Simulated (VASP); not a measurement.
A convergence study with VASP on Ti (hcp): one setting is varied, all else stays as given below, so the limit is that of these other settings.

```yaml
crystal:
  lattice:
    - [1.47500, -2.55477, 0.00000]
    - [1.47500, 2.55477, 0.00000]
    - [0.00000, 0.00000, 4.68000]
  atoms:
    - { symbol: Ti, position: [0.33333, 0.66667, 0.25000] }
    - { symbol: Ti, position: [0.66667, 0.33333, 0.75000] }
```

These are PBEsol GGA, VASP's PBE PAW potentials (set 64) (plane waves; VASP 6.6.1) values and carry that method's errors. The tightest run used: 550 eV cut-off, 20×20×11 Monkhorst-Pack mesh, first-order Methfessel-Paxton smearing of 0.10 eV, potentials Ti_sv.

Q: The settings run are 1×1×1 mesh; 2×2×1 mesh; 3×3×2 mesh; 4×4×2 mesh; 5×5×3 mesh; 6×6×3 mesh; 7×7×4 mesh; 8×8×4 mesh; 9×9×5 mesh; 10×10×6 mesh; 11×11×6 mesh; 12×12×7 mesh; 13×13×7 mesh; 14×14×8 mesh; 15×15×8 mesh; 16×16×9 mesh; 17×17×10 mesh; 18×18×10 mesh; 19×19×11 mesh; 20×20×11 mesh. From which on does the stress (every component) stay within 0.5 GPa of the tightest run?

A: From 8×8×4 mesh on: it is off by 0.09 there and by no more than 0.5 in any finer run, while 7×7×4 mesh is off by 1.06.
| setting | E (eV/atom) | pressure (GPa) | irreducible k-points | difference judged (GPa) |
|---|---|---|---|---|
| 1×1×1 mesh | -8.2355 | 32.72 | 1 | 101.04 |
| 2×2×1 mesh | -8.5118 | -7.33 | 2 | 27.75 |
| 3×3×2 mesh | -8.3256 | -6.55 | 3 | 6.12 |
| 4×4×2 mesh | -8.3549 | -6.05 | 6 | 0.47 |
| 5×5×3 mesh | -8.3197 | -6.16 | 10 | 0.96 |
| 6×6×3 mesh | -8.3172 | -5.78 | 24 | 0.76 |
| 7×7×4 mesh | -8.3162 | -5.50 | 16 | 1.06 |
| 8×8×4 mesh | -8.3188 | -5.97 | 40 | 0.09 |
| 9×9×5 mesh | -8.3219 | -6.09 | 36 | 0.46 |
| 10×10×6 mesh | -8.3203 | -5.92 | 90 | 0.36 |
| 11×11×6 mesh | -8.3211 | -6.02 | 48 | 0.22 |
| 12×12×7 mesh | -8.3208 | -5.98 | 168 | 0.06 |
| 13×13×7 mesh | -8.3205 | -5.94 | 84 | 0.12 |
| 14×14×8 mesh | -8.3212 | -5.96 | 224 | 0.10 |
| 15×15×8 mesh | -8.3214 | -6.05 | 108 | 0.09 |
| 16×16×9 mesh | -8.3213 | -5.98 | 360 | 0.08 |
| 17×17×10 mesh | -8.3214 | -5.97 | 165 | 0.01 |
| 18×18×10 mesh | -8.3213 | -5.99 | 450 | 0.03 |
| 19×19×11 mesh | -8.3212 | -5.97 | 240 | 0.08 |
| 20×20×11 mesh | -8.3213 | -5.98 | 660 | 0.00 |

The compound is Ti in the hcp structure. The cell was not relaxed at this level.
